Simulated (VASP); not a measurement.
# GaSe (space group P-6m2): computed properties

Level of theory: r2SCAN meta-GGA, VASP's PBE PAW potentials (set 64) (plane waves; VASP).

```json
{
  "space_group": "P-6m2 (187)",
  "cell": "a = b = 3.7708 Å, c = 16.4882 Å, α = β = 90.00°, γ = 120.00°",
  "volume_per_atom": "25.38 Å^3/atom",
  "band gap (over mesh and band path)": "1.51 eV",
  "smallest direct gap (over mesh and band path)": "1.51 eV",
  "band_edge_character": "direct, Γ to Γ",
  "density": "4.86 g/cm³"
}
```

```cif
data_Ga4Se4
_chemical_formula_sum 'Ga4 Se4'
_space_group_name_H-M_alt 'P 1'
_space_group_IT_number 1
_cell_length_a 3.77079
_cell_length_b 3.77079
_cell_length_c 16.48821
_cell_angle_alpha 90.000
_cell_angle_beta 90.000
_cell_angle_gamma 120.000
loop_
_space_group_symop_operation_xyz
  'x, y, z'
loop_
_atom_site_label
_atom_site_type_symbol
_atom_site_fract_x
_atom_site_fract_y
_atom_site_fract_z
_atom_site_occupancy
Ga1 Ga 0.00000 0.00000 0.07395 1
Ga2 Ga 0.00000 0.00000 0.92605 1
Ga3 Ga 0.66667 0.33333 0.42605 1
Ga4 Ga 0.66667 0.33333 0.57395 1
Se1 Se 0.66667 0.33333 0.85598 1
Se2 Se 0.66667 0.33333 0.14402 1
Se3 Se 0.33333 0.66667 0.64401 1
Se4 Se 0.33333 0.66667 0.35599 1
```

The structure comes from a computed database's GaSe entry (P-6m2); how it stands against other phases isn't given here. It was relaxed first. Symmetry was kept, so distortions that lower it aren't found.
